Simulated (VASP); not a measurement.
Mg₂Sn (antifluorite) relaxed at rising pressure, in one space group throughout; other phases were not tried. The pressures are those reached. All values below come from PBEsol GGA, VASP's PBE PAW potentials (set 64) (plane waves; VASP 6.6.1).

```tsv
P (GPa)	V (Å³/atom)	k-mesh
-0.02	25.548	8×8×8
5.11	23.226	8×8×8
10.12	21.696	8×8×8
19.84	19.659	9×9×9
29.95	18.216	9×9×9
```

A change of mesh leaves a small step in the series.

Task: Fit an equation of state and predict the volume at 44.89 GPa.

Result: Least squares on the third-order Birch-Murnaghan form, P = (3B0/2)(y⁷ − y⁵)[1 + (3/4)(B′ − 4)(y² − 1)] with y = (V0/V)^(1/3), gives V0 = 25.535 Å³/atom, B0 = 45 GPa and B′ = 4.1, and so 16.709 Å³/atom. The run gave 16.711 Å³/atom, +0.0 % from the fit.

Pressures at which the relaxation failed are left out.

The compound is Mg2Sn in the antifluorite structure.
